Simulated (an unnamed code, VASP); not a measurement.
# Cross-check of TeWSe between VASP and the unnamed code, part 2 of 3

One calculation is typed for both programs; each brings its own data sets. How far apart do they land? The cell is taken from a series of runs on this material, whose earlier steps may have relaxed, scaled, displaced or heated it; both programs get it as it stands.

VASP 6.6.1 and the unnamed code.

So far: The structure; VASP: zone-centre phonons, PBEsol, pair 1.

## (3) the unnamed code: zone-centre phonons, PBEsol, pair 1

Level of this step: the unnamed code beside VASP: Kohn-Sham DFT, plane waves, PBEsol (unnamed code).

The unnamed code runs on its PAW soft_1 files.

The same cell, functional and mesh now go to the unnamed code, which takes its cutoff from its data sets.

The input, input.yaml:

```yaml
crystal:
  lattice:
    - [3.2798901369, 0.0, 0.0]
    - [-1.6399450684, 2.9283177116, 0.0]
    - [0.0, 0.0, 30.4]
  atoms:
    - { symbol: W, position: [0.3348587891, 0.6697175782, 0.3306207634] }
    - { symbol: Se, position: [0.6658172134, 0.3316344269, 0.384496126] }
    - { symbol: Te, position: [0.6659906641, 0.3319813282, 0.2684357421] }
  periodic: [true, true, false]
kpoints:
  mp_grid: { grid: [9, 9, 1] }
hamiltonian:
  xc: pbesol
  pseudopotentials: { kind: paw, paw: { folder: soft_1 }, xc_functional: pbe }
scf:
  occupations: { method: fixed }
output:
  eigenvalues: true
phonons:
  method: dfpt
```

Launch:

```bash
> dft run input.yaml --threads 4 --pin off --max-ram 16384MiB --backend cpu --events-out ev --progress --plain --runs-dir out
```

Numbers of over 12 decimals in the logs are rounded to 6 here.

Output:

```text
zone centre: on kpoints.mp_grid the ground state, and the responses unless they are solved on pairs of k-points, stand on 25 of the mesh's 81 k-points, reduced under 2 symmetry operations, with k and −k counted as one. Each operation leaves every solved displacement unchanged or reverses it
Engine: dft, aarch64-unknown-linux-gnu
Pseudopotentials: kind: paw
Pseudopotential: W, paw, valence charge 14, recommended cutoff 420 eV (normal), soft_1/W.paw
Pseudopotential: Se, paw, valence charge 16, recommended cutoff 420 eV (normal), soft_1/Se.paw
Pseudopotential: Te, paw, valence charge 16, recommended cutoff 420 eV (normal), soft_1/Te.paw
Functional definition: PBEsol
  exchange = pbesol_x
  correlation = pbesol_c
Crystal: 3 atoms, lattice volume = 291.979 Å³
Basis set: ecut = 420 eV, 5789 PW (Γ), exchange–correlation on 48×48×432 points (8 copies of the dense FFT grid, shifted against one another)
Bands: 28, of which v1, the nominal top of the filled ones, is band 23 counted from 1 (22 counted from 0)
Symmetry: 2 space group operations
k-points: 25 of 81 (time reversal used)
Non-local potential: W, projectors of the file, l = 0: 3, l = 1: 2, l = 2: 2, l = 3: 1
Non-local potential: Se, projectors of the file, l = 0: 2, l = 1: 2, l = 2: 3, l = 3: 1
Non-local potential: Te, projectors of the file, l = 0: 2, l = 1: 2, l = 2: 2, l = 3: 1
PAW form: soft (Blöchl's): semilocal exchange-correlation on the pseudo side does not see the compensation charge
PAW frozen core: W, regenerated for the run's functional, and the local potential with it (the file was generated under x = pbe(κ = 0.804, μ = 0.219515), c = pbe(β = 0.066725))
PAW frozen core: Se, regenerated for the run's functional, and the local potential with it (the file was generated under x = pbe(κ = 0.804, μ = 0.219515), c = pbe(β = 0.066725))
PAW frozen core: Te, regenerated for the run's functional, and the local potential with it (the file was generated under x = pbe(κ = 0.804, μ = 0.219515), c = pbe(β = 0.066725))
PAW one-centre angular grid: W, 590 points (default); XC on 64 Gauss nodes
PAW one-centre angular grid: Se, 590 points (default); XC on 64 Gauss nodes
PAW one-centre angular grid: Te, 590 points (default); XC on 64 Gauss nodes
Initial density: superposition of atomic densities (neutral atoms: chi_scale 0, normalization atom)
Initial wavefunctions: pseudopotential atomic-orbital guess
Functional: x = pbesol(κ = 0.804, μ = 0.123457), c = pbesol(β = 0.046)
SCF iter   1: F=—  HF=-22584.740834 eV  |F-HF|=—  |Δ(HF+E_count)|=         —  Δρ=1.53e-2  dr2=2.93e0  ethr=3.10e-3  ⟨swp⟩=7.2  Hψ=3506  notcnv=0  defer=72
preconditioner: auto → Resta (q_TF=auto, 2.005 Å⁻¹)  ε∞=2.2  [insulator: Δε(μ)=1.434 eV  Ē_g=8.570 eV  n_scr=18 (ndim 8)  ℏωp=9.2 eV  f_vac=0.749  ε∞_Penn≈2.2  vacuum switching on, ρ_ref=5.3e-3 e/Å³]
SCF iter   2: F=—  HF=-22584.759467 eV  |F-HF|=—  |Δ(HF+E_count)|=   1.86e-2  Δρ=1.54e-2  dr2=5.45e0  ethr=3.10e-3  ⟨swp⟩=5.9  Hψ=1789  notcnv=0  defer=69
SCF iter   3: F=—  HF=-22584.303511 eV  |F-HF|=—  |Δ(HF+E_count)|=   4.56e-1  Δρ=7.16e-3  dr2=5.03e-1  ethr=3.10e-3  ⟨swp⟩=4.4  Hψ=1446  notcnv=0  defer=73
SCF iter   4: F=—  HF=-22584.259485 eV  |F-HF|=—  |Δ(HF+E_count)|=   4.40e-2  Δρ=3.73e-3  dr2=1.45e-1  ethr=1.09e-3  ⟨swp⟩=3.5  Hψ=1165  notcnv=0  defer=74
SCF iter   5: F=—  HF=-22584.241722 eV  |F-HF|=—  |Δ(HF+E_count)|=   1.78e-2  Δρ=1.44e-3  dr2=4.47e-3  ethr=3.14e-4  ⟨swp⟩=3.1  Hψ=1109  notcnv=0  defer=75
SCF iter   6: F=—  HF=-22584.241960 eV  |F-HF|=—  |Δ(HF+E_count)|=   2.38e-4  Δρ=4.69e-4  dr2=9.92e-4  ethr=9.71e-6  ⟨swp⟩=4.4  Hψ=1627  notcnv=0  defer=75
SCF iter   7: F=—  HF=-22584.242023 eV  |F-HF|=—  |Δ(HF+E_count)|=   6.25e-5  Δρ=1.33e-4  dr2=5.32e-5  ethr=2.16e-6  ⟨swp⟩=3.5  Hψ=1155  notcnv=0  defer=75
SCF iter   8: F=—  HF=-22584.242049 eV  |F-HF|=—  |Δ(HF+E_count)|=   2.63e-5  Δρ=3.85e-5  dr2=5.47e-6  ethr=1.16e-7  ⟨swp⟩=3.6  Hψ=1436  notcnv=0  defer=75
SCF iter   9: F=—  HF=-22584.242057 eV  |F-HF|=—  |Δ(HF+E_count)|=   7.71e-6  Δρ=8.60e-6  dr2=3.06e-7  ethr=1.19e-8  ⟨swp⟩=3.3  Hψ=1239  notcnv=0  defer=74
SCF iter  10: F=—  HF=-22584.242047 eV  |F-HF|=—  |Δ(HF+E_count)|=   9.80e-6  Δρ=2.25e-6  dr2=1.85e-8  ethr=6.65e-10  ⟨swp⟩=4.2  Hψ=1583  notcnv=0  defer=71
SCF iter  11: F=—  HF=-22584.242047 eV  |F-HF|=—  |Δ(HF+E_count)|=   2.95e-8  Δρ=5.29e-7  dr2=9.56e-10  ethr=4.01e-11  ⟨swp⟩=3.7  Hψ=1507  notcnv=0  defer=70
SCF iter  12: F=—  HF=-22584.242047 eV  |F-HF|=—  |Δ(HF+E_count)|=   2.87e-9  Δρ=1.85e-7  dr2=7.78e-10  ethr=2.08e-12  ⟨swp⟩=3.3  Hψ=1490  notcnv=0  defer=70
SCF iter  13: F=—  HF=-22584.242047 eV  |F-HF|=—  |Δ(HF+E_count)|=  4.40e-10  Δρ=9.40e-8  dr2=1.25e-10  ethr=1.69e-12  ⟨swp⟩=3.8  Hψ=1415  notcnv=0  defer=70
SCF iter  14: F=-22584.242047 eV  HF=-22584.242047 eV  |F-HF|=9.46e-11  |Δ(HF+E_count)|=  1.93e-10  Δρ=6.38e-8  dr2=4.29e-11  ethr=1.00e-12  ⟨swp⟩=27.3  Hψ=7399  notcnv=0
SCF 1 converged in 14 iterations: F = -22584.242047 eV  dr2 = 4.29e-11
  greatest PAW one-centre occupation: 1.000 electrons in one spin orbital (limit 2), on the Se atom at site 1 (counted from 0), in its partial waves of l = 2
DFPT response loops at Γ: preconditioner auto → none (the input reference at scf.mixing.eps_inf says where Resta's filter doesn't serve); β = 0.50; Broyden in place of MSR1
SCF converged after 14 iterations
Free energy (F): -22584.242047 eV
Harris-Foulkes:  -22584.242047 eV  (|F-HF|=9.46e-11)
Internal energy: -22584.242047 eV  (E = F + TS)
E sigma→0 (E₀):  -22584.242047 eV
Fermi energy:    -4.947759 eV
--- Per-component energies (eV) ---
  E_band       = -1531.466135
  E_kinetic    = 709.068833
  E_local      = -120457.285756  (includes V_loc(G=0)·N_el)
  E_nonlocal   = -305.764491
  E_hartree    = 59849.593160
  E_xc         = -473.190781
  E_vxc        = -424.986583  (∫ρ·V_xc dr)
  E_paw        = -15132.290471  (= ΣΔE_a)
  E_vpaw       = -751.683245  (= ΣTr[D̂ρ^β])
  E_aug_tail   = -0.000131  (compensation charges beyond the density's cutoff)
  E_ewald      = 53224.022468
  E_core_change = 1.605121  (= ΣΔE_core)
  E_smearing   = -0.000000  (= −TS)
  E_closure    = -0.000000  (closes the sum)
  Σ components = -22584.242047   (vs F -22584.242047, Δ=0.00e0)
--- Band table (eV; the first three rows and the last of 25) ---
  k-point 0: bands = [... 19 lower, -6.8387, -5.7248, -5.4563, -5.3743, -1.9306 (-1.9306°), -1.7051 (-1.7051°), -1.0857 (-1.0857°), -0.9961, ... 1 higher]
  k-point 1: bands = [... 19 lower, -6.7368, -6.0193, -5.6484, -5.3657, -2.4287, -1.9854 (-1.9854°), -1.6567 (-1.6567°), -0.8723, ... 1 higher]
  k-point 2: bands = [... 19 lower, -6.7484, -6.5919, -5.7350, -5.7209, -3.2226, -2.1581, -2.0303, -0.7114, ... 1 higher]
  k-point 24: bands = [... 19 lower, -8.2973, -7.4991, -6.4992, -5.4552, -3.4055, -2.2246, -2.0659, -0.6238, ... 1 higher]
  ° read free of the cell's end (the report's vacuum.weakly_bound_levels)
--- Phonons (Γ-DFPT): 9 representative perturbations + reference, on 25 of 81 k-points (Σ response iterations 37) ---
  k mesh reduced under 2 symmetry operations, with k and −k counted as one. Each operation leaves every solved displacement unchanged or reverses it
  ASR residual: 1.695e-4 → 0.000e0 eV/Å²; symmetrization residual: 7.609e-5 eV/Å²
  ASR residual per site (eV/Å²): 1.69e-4 7.60e-5 7.15e-5
  Γ frequencies (cm⁻¹): 0.00 0.00 0.00 139.30 140.74 202.59 226.46 230.08 286.85
  non-analytic LO–TO correction: not included (Born effective charges unavailable; polar crystals: no LO–TO splitting at Γ)
```

Wall time 64 s (4 threads of Arm Neoverse V1, shared host); peak memory 1.2 GiB.

## (4) Comparison

Known differences besides the potentials themselves: fixed occupations in the unnamed code, narrow Gaussian smearing in VASP; the unnamed code cuts the interaction across the vacuum, VASP repeats the sheet without a dipole correction; the data sets hold 46 valence electrons in the unnamed code (on its PAW soft_1 files) and 18 in VASP; the cutoff is 420 eV in the unnamed code and 600 eV in VASP; the unnamed code makes its cores anew for this functional, VASP keeps those of its PBE data sets. Total energies have different zeros and are not compared.

Compared:

```csv
quantity,unnamed code,VASP,difference
optical mode 1 (cm⁻¹),139.3,139.3,+0.04 %
optical mode 2 (cm⁻¹),140.7,140.7,+0.02 %
optical mode 3 (cm⁻¹),202.6,203.8,-0.59 %
optical mode 4 (cm⁻¹),226.5,226.8,-0.13 %
optical mode 5 (cm⁻¹),230.1,230.4,-0.14 %
optical mode 6 (cm⁻¹),286.9,287.5,-0.22 %
```

Modes are paired by rising frequency, not by their patterns, so a pair may set unlike modes beside each other; they are those without the splitting of longitudinal modes. Where the cell holds vacuum, a pressure given here is an average over it and none of the material.

## (5) the unnamed code: zone-centre phonons, PBEsol, pair 2

Second derivatives magnify differences that forces hide, and they need a tight electronic threshold.

The cell is taken from a series of runs on this material, whose earlier steps may have relaxed, scaled, displaced or heated it; both programs get it as it stands.

input.yaml, the sections that differ from step 3:

```yaml
crystal:
  lattice:
    - [3.3813300381, 0.0, 0.0]
    - [-1.690665019, 2.8404681803, 0.0]
    - [0.0, 0.0, 30.4]
  atoms:
    - { symbol: W, position: [0.331681652, 0.663363304, 0.3306205809] }
    - { symbol: Se, position: [0.6675793209, 0.3351586418, 0.3844955779] }
    - { symbol: Te, position: [0.6674056938, 0.3348113877, 0.2684364727] }
  periodic: [true, true, false]
# kpoints, hamiltonian, scf, output, phonons: as in step 3
```

Output:

```text
[...]
Crystal: 3 atoms, lattice volume = 291.979 Å³
Basis set: ecut = 420 eV, 5797 PW (Γ), exchange–correlation on 48×48×432 points (8 copies of the dense FFT grid, shifted against one another)
Bands: 28, of which v1, the nominal top of the filled ones, is band 23 counted from 1 (22 counted from 0)
Symmetry: 2 space group operations
k-points: 25 of 81 (time reversal used)
[...]
k-point 24: bands = [... 19 lower, -8.2507, -7.6686, -6.5852, -5.2850, -3.3381, -2.4751, -2.1023, -0.6957, ... 1 higher]
  ° read free of the cell's end (the report's vacuum.weakly_bound_levels)
[...]
ASR residual: 2.229e-4 → 0.000e0 eV/Å²; symmetrization residual: 6.517e-5 eV/Å²
  ASR residual per site (eV/Å²): 2.23e-4 7.70e-5 8.23e-5
  Γ frequencies (cm⁻¹): 0.00 0.00 0.00 139.44 140.62 202.62 226.29 230.22 286.87
[...]
[key lines of the parts left out:]
SCF converged after 13 iterations
Free energy (F): -22584.242713 eV
Fermi energy:    -4.947894 eV
```

Wall time 68 s (4 threads of Arm Neoverse V1, shared host); peak memory 1.2 GiB.

## (6) VASP: zone-centre phonons, PBEsol, pair 2

The same cell, functional and mesh now go to VASP, with its own data sets.

The input, INCAR:

```
SYSTEM = TeWSe
PREC = Accurate
ENCUT = 600
EDIFF = 1E-08
NELM = 120
ISMEAR = 0
SIGMA = 0.01
LREAL = .FALSE.
ALGO = Normal
GGA = PS
NBANDS = 15
LASPH = .TRUE.
LORBIT = 11
LWAVE = .FALSE.
LCHARG = .FALSE.
ISIF = 2
IBRION = 8
GGA_COMPAT = .FALSE.
EFERMI = MIDGAP
NELMDL = -8
KPAR = 2
```

The input, POSCAR:

```
TeWSe
1.0
    3.3813300381      0.0000000000      0.0000000000
   -1.6906650190      2.8404681803      0.0000000000
    0.0000000000      0.0000000000     30.4000000000
W Se Te
1 1 1
Direct
    0.3316816520      0.6633633040      0.3306205809
    0.6675793209      0.3351586418      0.3844955779
    0.6674056938      0.3348113877      0.2684364727
```

The input, KPOINTS:

```
Automatic mesh
0
Gamma
9 9 1
0 0 0
```

Potentials, in the order of the species: W, Se and Te (PBE family, release 64).

Launch:

```bash
> mpirun -np 2 vasp_std
```

Output:

```text
[banner, memory and clock lines left out]
running    2 mpi-ranks, on    1 nodes
[...]
[... a notice as in an earlier step ...]

 LDA part: xc-table for (Slater+PW92), standard interpolation
 POSCAR, INCAR and KPOINTS ok, starting setup
[...]
entering main loop
       N       E                     dE             d eps       ncg     rms          rms(c)
DAV:   1     0.132791317370E+03    0.13279E+03   -0.58747E+03   750   0.931E+02
DAV:   2    -0.678010293098E+01   -0.13957E+03   -0.12937E+03  1236   0.155E+02
DAV:   3    -0.225816930274E+02   -0.15802E+02   -0.15646E+02  1044   0.647E+01
DAV:   4    -0.229763461504E+02   -0.39465E+00   -0.39240E+00  1021   0.129E+01
[...]
DAV:  27    -0.220791517858E+02   -0.13638E-05   -0.30633E-08   879   0.642E-04    0.326E-04
DAV:  28    -0.220791518906E+02   -0.10476E-06   -0.69002E-10   844   0.278E-04    0.368E-04
DAV:  29    -0.220791518967E+02   -0.60516E-08    0.38995E-10   802   0.968E-05
   1 F= -.22079152E+02 E0= -.22079152E+02  d E =0.000000E+00
[...]
RMM:  10    -0.341903081947E-01    0.95967E-07   -0.52343E-09  1406   0.280E-05    0.144E-05
RMM:  11    -0.341902792678E-01    0.28927E-07   -0.12861E-08  1374   0.145E-05    0.466E-06
RMM:  12    -0.341902735306E-01    0.57372E-08   -0.64563E-09  1311   0.104E-05    0.181E-06
 first order change of Fermi-energy  -0.20904E+00
 force on displaced ion       3 direction 2 :  -0.000  -7.411   0.307
 Linear response progress:
  Degree of freedom:   9/  9
       N       E                     dE             d eps       ncg     rms          rms(c)
RMM:   1    -0.931976576410E-01   -0.93198E-01    0.53855E-02  1807   0.113E+00
RMM:   2    -0.924298396901E-01    0.76782E-03   -0.23170E-03  1216   0.301E-01    0.228E-01
RMM:   3    -0.922555295067E-01    0.17431E-03   -0.53640E-04  1249   0.129E-01    0.195E-01
RMM:   4    -0.922496591843E-01    0.58703E-05   -0.23507E-04  1268   0.680E-02    0.814E-02
[...]
RMM:  17    -0.922609691885E-01   -0.23580E-07   -0.14550E-07  1378   0.322E-05    0.685E-06
RMM:  18    -0.922609813361E-01   -0.12148E-07   -0.31904E-08  1359   0.201E-05    0.394E-06
RMM:  19    -0.922609893389E-01   -0.80028E-08   -0.25820E-08  1290   0.150E-05    0.184E-06
 first order change of Fermi-energy   0.50565E+00
 force on displaced ion       3 direction 3 :   0.000   0.305 -14.111
 Linear response finished
```

From OUTCAR (step 6):

```text
  Total        0.2508737      2.1693899     -0.1115208      0.0000000      0.0013619      0.0000000
  in kB        1.3766217     11.9041153     -0.6119494      0.0000000      0.0074730      0.0000000
  external PRESSURE =       4.2229292 kB  Pullay stress =       0.0000000 kB

 POSITION                                       TOTAL-FORCE (eV/Angst)
 -----------------------------------------------------------------------------------
      0.00000      1.88426     10.05087         0.000000      0.000711     -0.013129
      1.69067      0.95201     11.68867         0.000000      0.000035     -0.022961
      1.69067      0.95102      8.16047        -0.000000     -0.000745      0.036090
 -----------------------------------------------------------------------------------
    total drift:                                0.000000      0.000132     -0.000253

[... 1 part as in an earlier step ...]

[... 1 further part left out ...]
```

## (7) Comparison

What differs besides the data sets and the points named for the pairs above, as far as they apply: the data sets hold 46 valence electrons in the unnamed code (on its PAW soft_1 files) and 18 in VASP. Total energies have different zeros and are not compared.

Both answers:

```csv
quantity,unnamed code,VASP,difference
optical mode 1 (cm⁻¹),139.4,139.4,+0.02 %
optical mode 2 (cm⁻¹),140.6,140.6,+0.04 %
optical mode 3 (cm⁻¹),202.6,203.8,-0.59 %
optical mode 4 (cm⁻¹),226.3,226.6,-0.14 %
optical mode 5 (cm⁻¹),230.2,230.5,-0.14 %
optical mode 6 (cm⁻¹),286.9,287.5,-0.22 %
```

Modes are paired by rising frequency, not by their patterns, so a pair may set unlike modes beside each other; they are those without the splitting of longitudinal modes. Where the cell holds vacuum, a pressure given here is an average over it and none of the material.

## (8) the unnamed code: zone-centre phonons, PBEsol, pair 3

Second derivatives magnify differences that forces hide, and they need a tight electronic threshold.

The cell is taken from a series of runs on this material, whose earlier steps may have relaxed, scaled, displaced or heated it; both programs get it as it stands.

input.yaml, the sections that differ from step 5:

```yaml
crystal:
  lattice:
    - [3.3475167377, 0.0, 0.0]
    - [-1.6737583688, 2.8990345345, 0.0]
    - [0.0, 0.0, 30.4]
  atoms:
    - { symbol: W, position: [0.3333333333, 0.6666666667, 0.3306085823] }
    - { symbol: Se, position: [0.6666666667, 0.3333333333, 0.3842792373] }
    - { symbol: Te, position: [0.6666666667, 0.3333333333, 0.2686648119] }
  periodic: [true, true, false]
# kpoints, hamiltonian, scf, output, phonons: as in step 5
```

Launch:

```bash
> dft run input.yaml --threads 4 --pin off --max-ram 16384MiB --backend cpu --events-out ev --progress --plain --runs-dir out
```

Output:

```text
[...]
Crystal: 3 atoms, lattice volume = 295.019 Å³
Basis set: ecut = 420 eV, 5825 PW (Γ), exchange–correlation on 48×48×432 points (8 copies of the dense FFT grid, shifted against one another)
Bands: 28, of which v1, the nominal top of the filled ones, is band 23 counted from 1 (22 counted from 0)
Symmetry: 6 space group operations
k-points: 25 of 81 (irreducible under 2 space group operations, time reversal used)
[...]
k-point 24: bands = [... 19 lower, -8.2640, -7.5951, -6.5407, -5.3973, -3.3727, -2.3642, -2.1753, -0.6983, ... 1 higher]
  ° read free of the cell's end (the report's vacuum.weakly_bound_levels)
[...]
ASR residual: 1.328e-4 → 0.000e0 eV/Å²; symmetrization residual: 2.948e-5 eV/Å²
  ASR residual per site (eV/Å²): 1.33e-4 1.30e-5 4.40e-5
  Γ frequencies (cm⁻¹): 0.00 0.00 0.00 140.12 140.12 202.79 227.73 227.73 285.66
[...]
[key lines of the parts left out:]
SCF converged after 13 iterations
Free energy (F): -22584.268455 eV
Fermi energy:    -4.966325 eV
```

Wall time 44 s (4 threads of Arm Neoverse V1, shared host); peak memory 1.2 GiB.

(Continued in part 3 of 3.)

[Lines on the potential files, build, host, timing and source positions are cut from VASP's logs without a mark.]

[Logs are printed without paths, hosts, clocks, repeated set-up lines and the standing remarks that a program may print on its own settings, such as how far it seeks lower states.]

[Hosts, paths, dates, database ids (printed as entryN), source tags and the programs' standing remarks are cut or masked in the printed files.]

[VASP runs that did not converge can be left out without a line of their own.]
